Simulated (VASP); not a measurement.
# LaSi2Os2 (I4/mmm) in VASP: single point with PBEsol

Aim: the single point of LaSi2Os2 with PBEsol.

All numbers are computed with VASP 6.6.1; they aren't measurements. Logs are shortened: lines on timing, memory, paths and dates and some standing lists are left out, and cuts for length are marked.

### 1 The cell of the first run

It takes space group I4/mmm (No. 139, tetragonal). The conventional cell has a = 4.191 Å, b = 4.191 Å, c = 9.949 Å, α = 90.00°, β = 90.00°, γ = 90.00°. La (site symmetry 4/mmm) has 10 Si at 3.25 to 3.64 Å and 8 Os at 3.25 Å and 4 La at 4.19 Å within 4.3 Å. Within 3.3 Å of Os (site symmetry -4m2) lie 4 Si at 2.39 Å and 4 Os at 2.96 Å and 4 La at 3.25 Å. Within 3.3 Å of Si (site symmetry 4mm) lie 4 Os at 2.39 Å and 1 Si at 2.67 Å and 4 La at 3.25 Å.

### 2 Single point, PBEsol

Input file INCAR:

```
SYSTEM = LaSi2Os2
PREC     = Accurate       ! precision mode
ENCUT    = 560            ! plane-wave cutoff, eV
EDIFF    = 1E-6           ! SCF threshold, eV
ISMEAR   = 0              ! smearing method
SIGMA    = 0.05           ! smearing width, eV
LREAL    = .FALSE.        ! projectors in reciprocal space
LASPH    = .TRUE.         ! aspherical terms in the spheres
NELM     = 200            ! most SCF steps
ALGO     = Normal         ! electronic algorithm
ISIF     = 2              ! what is computed and relaxed
LWAVE    = .FALSE.        ! write WAVECAR
LCHARG   = .TRUE.         ! write CHGCAR
GGA      = PS             ! functional
LELF     = .TRUE.         ! ELF
LVHAR    = .TRUE.       
NBANDS   = 34             ! bands
GGA_COMPAT= .FALSE.      
LMAXMIX  = 6              ! l up to which the mixer works
```

Input file KPOINTS:

```
regular mesh
0
G
  10 10 10
  0 0 0
```

Input file POSCAR:

```
LaSi2Os2
1.0
   -2.0953818346      2.0953818346      4.9746496423
    2.0953818346     -2.0953818346      4.9746496423
    2.0953818346      2.0953818346     -4.9746496423
La Os Si
1 2 2
Direct
    0.0000000000      0.0000000000      0.0000000000
    0.7500000000      0.2500000000      0.5000000000
    0.2500000000      0.7500000000      0.5000000000
    0.3658941268      0.3658941268      0.0000000000
    0.6341058732      0.6341058732      0.0000000000
```

Potentials or basis: VASP PAW PBE potentials, release 64 (La, Os_sv_GW, Si).

On the command line:

```console
$ cat potpaw_PBE.64/La/POTCAR potpaw_PBE.64/Os_sv_GW/POTCAR potpaw_PBE.64/Si/POTCAR > POTCAR
$ mpirun -np 1 vasp_std > vasp.out
```

OUTCAR:

```text
SYSTEM = LaSi2Os2
   PREC = Accurate
   ENCUT = 560
   EDIFF = 1E-6
   ISMEAR = 0
   LREAL = .FALSE.
   LASPH = .TRUE.
   NELM = 200
   ISIF = 2
   GGA = PS

 ion  position               nearest neighbor table
   1  0.000  0.000  0.000-   5 3.25   5 3.25   5 3.25   4 3.25   5 3.25   4 3.25   4 3.25   4 3.25
                             2 3.25   3 3.25   2 3.25   3 3.25   2 3.25   2 3.25   3 3.25   3 3.25
   2  0.750  0.250  0.500-   4 2.39   5 2.39   4 2.39   5 2.39   3 2.96   3 2.96   3 2.96   3 2.96
                             1 3.25   1 3.25   1 3.25   1 3.25
   3  0.250  0.750  0.500-   4 2.39   5 2.39   4 2.39   5 2.39   2 2.96   2 2.96   2 2.96   2 2.96
                             1 3.25   1 3.25   1 3.25   1 3.25
   4  0.366  0.366  0.000-   2 2.39   3 2.39   3 2.39   2 2.39   5 2.67   1 3.25   1 3.25   1 3.25
                             1 3.25
   5  0.634  0.634  0.000-   3 2.39   2 2.39   2 2.39   3 2.39   4 2.67   1 3.25   1 3.25   1 3.25
                             1 3.25

  LATTYP: Found a body centered tetragonal cell.
 ALAT       =     4.1907636692
 C/A-ratio  =     2.3741017318

  Lattice vectors:

 A1 = (  -2.0953818346,   2.0953818346,   4.9746496423)
 A2 = (   2.0953818346,  -2.0953818346,   4.9746496423)
 A3 = (   2.0953818346,   2.0953818346,  -4.9746496423)

Analysis of symmetry for initial positions (statically):
=====================================================================
 Subroutine PRICEL returns:
 Original cell was already a primitive cell.

 Routine SETGRP: Setting up the symmetry group for a
 body centered tetragonal supercell.

 Subroutine GETGRP returns: Found 16 space group operations
 (whereof 16 operations were pure point group operations)
 out of a pool of 16 trial point group operations.

The static configuration has the point symmetry D_4h.

Analysis of symmetry for dynamics (positions and initial velocities):
=====================================================================
 Subroutine PRICEL returns:
 Original cell was already a primitive cell.

 Routine SETGRP: Setting up the symmetry group for a
 body centered tetragonal supercell.

 Subroutine GETGRP returns: Found 16 space group operations
 (whereof 16 operations were pure point group operations)
 out of a pool of 16 trial point group operations.

The dynamic configuration has the point symmetry D_4h.

 Subroutine INISYM returns: Found 16 space group operations
 (whereof 16 operations are pure point group operations),
 and found     1 'primitive' translations

----------------------------------------------------------------------------------------

                                     Primitive cell

  volume of cell :      87.3673

  direct lattice vectors                    reciprocal lattice vectors
    -2.095381835  2.095381835  4.974649642     0.000000000  0.238619994  0.100509591
     2.095381835 -2.095381835  4.974649642     0.238619994  0.000000000  0.100509591
     2.095381835  2.095381835 -4.974649642     0.238619994  0.238619994  0.000000000

  length of vectors
     5.790370379  5.790370379  5.790370379     0.258924080  0.258924080  0.337459631

  position of ions in fractional coordinates (direct lattice)
     0.000000000  0.000000000  0.000000000
     0.750000000  0.250000000  0.500000000
     0.250000000  0.750000000  0.500000000
     0.365894127  0.365894127  0.000000000
     0.634105873  0.634105873  0.000000000

  ion indices of the primitive-cell ions
   primitive index   ion index
                 1           1
                 2           2
                 3           3
                 4           4
                 5           5

----------------------------------------------------------------------------------------

 KPOINTS: regular mesh

Automatic generation of k-mesh.
 Grid dimensions read from file:
 generate k-points for:   10   10   10

 Generating k-lattice:

  Cartesian coordinates                     Fractional coordinates (reciprocal lattice)
     0.000000000  0.023861999  0.010050959     0.100000000  0.000000000  0.000000000
     0.023861999  0.000000000  0.010050959     0.000000000  0.100000000  0.000000000
     0.023861999  0.023861999  0.000000000     0.000000000  0.000000000  0.100000000

  Length of vectors
     0.025892408  0.025892408  0.033745963

  Shift w.r.t. Gamma in fractional coordinates (k-lattice)
     0.000000000  0.000000000  0.000000000

 Subroutine IBZKPT returns following result:
 ===========================================

 Found    102 irreducible k-points:

 Following reciprocal coordinates:
            Coordinates               Weight
  0.000000  0.000000  0.000000      1.000000
  0.100000 -0.000000  0.000000      8.000000
  0.200000 -0.000000  0.000000      8.000000
  0.300000 -0.000000  0.000000      8.000000
  0.400000 -0.000000  0.000000      8.000000
  0.500000 -0.000000  0.000000      4.000000
[... 16 lines left out ...]
  0.300000  0.300000  0.000000      8.000000
  0.400000  0.300000  0.000000     16.000000
 [... further k-points ...]
   k-points           NKPTS =    102   k-points in BZ     NKDIM =    102   number of bands    NBANDS=     34
   number of dos      NEDOS =    301   number of ions     NIONS =      5
   total plane-waves  NPLWV = 110592
   dimension x,y,z NGX =    48 NGY =   48 NGZ =   48
   dimension x,y,z NGXF=    96 NGYF=   96 NGZF=   96
   ions per type =               1   2   2
   NGX,Y,Z   is equivalent  to a cutoff of  13.78, 13.78, 13.78 a.u.
   NGXF,Y,Z  is equivalent  to a cutoff of  27.56, 27.56, 27.56 a.u.
 SYSTEM =  LaSi2Os2
   PREC   = accura    normal or accurate (medium, high low for compatibility)
   ISTART =      0    job   : 0-new  1-cont  2-samecut
   ICHARG =      2    charge: 1-file 2-atom 10-const
   ISPIN  =      1    spin polarized calculation?
   LNONCOLLINEAR =      F non collinear calculations
   LSORBIT =      F    spin-orbit coupling
   LASPH  =      T    aspherical Exc in radial PAW
   ENCUT  =  560.0 eV  41.16 Ry    6.42 a.u.  11.17 11.17 11.17*2*pi/ulx,y,z
   NELM   =    200;   NELMIN=  2; NELMDL= -5     # of ELM steps
   EDIFF  = 0.1E-05   stopping-criterion for ELM
   LREAL  =      F    real-space projection
   EDIFFG = 0.1E-04   stopping-criterion for IOM
   NSW    =      0    number of steps for IOM
   IBRION =     -1    ionic relax: 0-MD 1-quasi-New 2-CG
   NFREE  =      0    steps in history (QN), initial steepest desc. (CG)
   ISIF   =      2    stress and relaxation
   ISYM   =      2    0-nonsym 1-usesym 2-fastsym
   POTIM  = 0.5000    time-step for ionic-motion
   TEBEG  =    0.0;   TEEND  =   0.0 temperature during run
   PSTRESS=    0.0 pullay stress
   NELECT =      51.0000    total number of electrons
   NUPDOWN=      -1.0000    fix difference up-down
   EMIN   =  10.00;   EMAX   =-10.00  energy-range for DOS
   EFERMI =   0.00;   METHOD = LEGACY
   ISMEAR =     0;   SIGMA  =   0.05  broadening in eV -4-tet -1-fermi 0-gaus
   EFERMI_NEDOS =   21; number of points for ismear=-14 and -15
   IALGO  =     38    algorithm
   IMIX   =      4    mixing-type and parameters
     AMIX     =   0.40;   BMIX     =  1.00
     AMIX_MAG =   1.60;   BMIX_MAG =  1.00
  volume/ion in A,a.u.               =      17.47       117.92
  Fermi-wavevector in a.u.,A,eV,Ry     =   1.368197  2.585517 25.469600  1.871963
  Thomas-Fermi vector in A             =   2.494182
   LORBIT       =      0    0 simple, 1 ext, 2 COOP (PROOUT), +10 PAW based schemes
   GGA     = PS    functional components
   LHFCALC =     F    Hartree Fock is set to
   AEXX    =    0.0000 exact exchange contribution
   IVDW    =     0    specifies the selected vdW correction
   LEPSILON=     F    determine dielectric tensor
   LRPA    =     F    only Hartree local field effects (RPA)
 non-spin polarized calculation
 Gauss-broadening in eV      SIGMA  =   0.05
  energy-cutoff  :      560.00
  volume of cell :       87.37
 maximum number of plane-waves:      2658
 NGX is ok and might be reduce to    48
   NGX = 23   NGY = 23   NGZ = 23

 number of electron      50.9999999 magnetization

 Free energy of the ion-electron system (eV)
  ---------------------------------------------------
  ext. energy  EPLUGINS =         0.00000000
  ---------------------------------------------------
  free energy    TOTEN  =       -47.10474870 eV

  energy without entropy =      -47.10080637  energy(sigma->0) =      -47.10277754

 E-fermi :  10.3869     XC(G=0): -12.0640

 val. band max:       10.3849963604   @ k =  -0.1000   0.1000   0.1000
 cond. band min:      10.3902142013   @ k =   0.5000   0.5000   0.4000
 fundamental gap:      0.0052178409
 Fermi energy:        10.3868949312

 k-point     1 :       0.0000    0.0000    0.0000
  band No.  band energies     occupation
      1     -75.0966      2.00000
      2     -75.0769      2.00000
      3     -34.6772      2.00000
      4     -34.6772      2.00000
      5     -34.4615      2.00000
      6     -34.4615      2.00000
[... 26 lines left out ...]
     33      13.5349      0.00000
     34      13.5793      0.00000

 k-point     2 :       0.1000   -0.0000    0.0000
  band No.  band energies     occupation
      1     -75.0962      2.00000
      2     -75.0773      2.00000
      3     -34.6726      2.00000
      4     -34.6719      2.00000
      5     -34.4672      2.00000
      6     -34.4669      2.00000
[... 26 lines left out ...]
     33      13.5515      0.00000
     34      13.5922      0.00000

 k-point     3 :       0.2000   -0.0000    0.0000
  band No.  band energies     occupation
      1     -75.0949      2.00000
      2     -75.0788      2.00000
      3     -34.6588      2.00000
      4     -34.6568      2.00000
      5     -34.4841      2.00000
      6     -34.4823      2.00000
[... 26 lines left out ...]
     33      13.5351      0.00000
     34      13.5802      0.00000

 k-point     4 :       0.3000   -0.0000    0.0000
  band No.  band energies     occupation
      1     -75.0927      2.00000
      2     -75.0810      2.00000
      3     -34.6367      2.00000
      4     -34.6332      2.00000
      5     -34.5099      2.00000
      6     -34.5064      2.00000
[... 26 lines left out ...]
     33      13.4764      0.00000
     34      13.5938      0.00000

 k-point     5 :       0.4000   -0.0000    0.0000
  band No.  band energies     occupation
      1     -75.0900      2.00000
      2     -75.0838      2.00000
      3     -34.6079      2.00000
      4     -34.6033      2.00000
      5     -34.5414      2.00000
      6     -34.5367      2.00000
[... 621 lines left out ...]
 k-point    22 :      -0.2000    0.2000    0.0000
  band No.  band energies     occupation
      1     -75.0933      2.00000
      2     -75.0803      2.00000
      3     -34.6877      2.00000
      4     -34.5962      2.00000
      5     -34.5475      2.00000
      6     -34.4540      2.00000
[... 26 lines left out ...]
     33      13.4802      0.00000
     34      13.5036      0.00000

 k-point    23 :       0.3000    0.3000    0.0000
  band No.  band energies     occupation
      1     -75.0903      2.00000
      2     -75.0834      2.00000
      3     -34.6971      2.00000
      4     -34.6235      2.00000
      5     -34.5228      2.00000
      6     -34.4474      2.00000
[... 26 lines left out ...]
     33      13.3567      0.00000
     34      13.3872      0.00000

 k-point    24 :       0.4000    0.3000    0.0000
  band No.  band energies     occupation
      1     -75.0887      2.00000
      2     -75.0851      2.00000
      3     -34.6955      2.00000
      4     -34.6566      2.00000
      5     -34.4901      2.00000
      6     -34.4505      2.00000
[... 26 lines left out ...]
     33      13.3015      0.00000
     34      13.3861      0.00000

 [... further k-points ...]

------------------------ aborting loop because EDIFF is reached ----------------------------------------

  FORCE on cell =-STRESS in cart. coord.  units (eV):
  Direction    XX          YY          ZZ          XY          YZ          ZX
  --------------------------------------------------------------------------------------
  -------------------------------------------------------------------------------------
  Total       -0.1946883     -0.1946883     -0.3026651     -0.0000000     -0.0000000      0.0000000
  in kB       -3.5702747     -3.5702747     -5.5503983     -0.0000000     -0.0000000      0.0000000
  external PRESSURE =      -4.2303159 kB  Pullay stress =       0.0000000 kB

 VOLUME and BASIS-vectors are now :
 -----------------------------------------------------------------------------
  energy-cutoff  :      560.00
  volume of cell :       87.37
      direct lattice vectors                 reciprocal lattice vectors
    -2.095381835  2.095381835  4.974649642     0.000000000  0.238619994  0.100509591
     2.095381835 -2.095381835  4.974649642     0.238619994  0.000000000  0.100509591
     2.095381835  2.095381835 -4.974649642     0.238619994  0.238619994  0.000000000

 POSITION                                       TOTAL-FORCE (eV/Angst)
 -----------------------------------------------------------------------------------
      0.00000      0.00000      0.00000        -0.000000     -0.000000      0.000000
     -0.00000      2.09538      2.48732        -0.000000     -0.000000      0.000000
      2.09538     -0.00000      2.48732        -0.000000     -0.000000      0.000000
      0.00000      0.00000      3.64039         0.000000      0.000000      0.018641
      0.00000      0.00000      6.30891        -0.000000     -0.000000     -0.018641
 -----------------------------------------------------------------------------------
    total drift:                               -0.000000     -0.000000      0.000000

  FREE ENERGIE OF THE ION-ELECTRON SYSTEM (eV)
  ---------------------------------------------------
  free  energy   TOTEN  =       -47.1047487027 eV

  energy  without entropy=      -47.1008063748  energy(sigma->0) =      -47.10277754
```

Wall time 11 min (1 thread of Intel Xeon Platinum 8259CL at 2.50GHz (Skylake/Cascade Lake), shared host); peak memory 0.6 GiB.

What came out:

| Property | Result |
| --- | --- |
| Free energy | -47.1047 eV |
| Pressure | -0.4 GPa |
| Largest force | 0.019 eV/Å |
| Band gap on the k mesh | zero (an odd number of electrons rules out a gap without spin polarisation) |

Forces in eV/Å, atoms in the order of the input:
```
La   0.000  0.000  0.000
Os   0.000  0.000  0.000
Os   0.000  0.000  0.000
Si   0.000  0.000  0.019
Si   0.000  0.000 -0.019
```

Caveat: the PAW data sets were made with another functional, which shifts forces and pressure a little; spin-orbit coupling is left out, which moves the levels of the heavy elements.
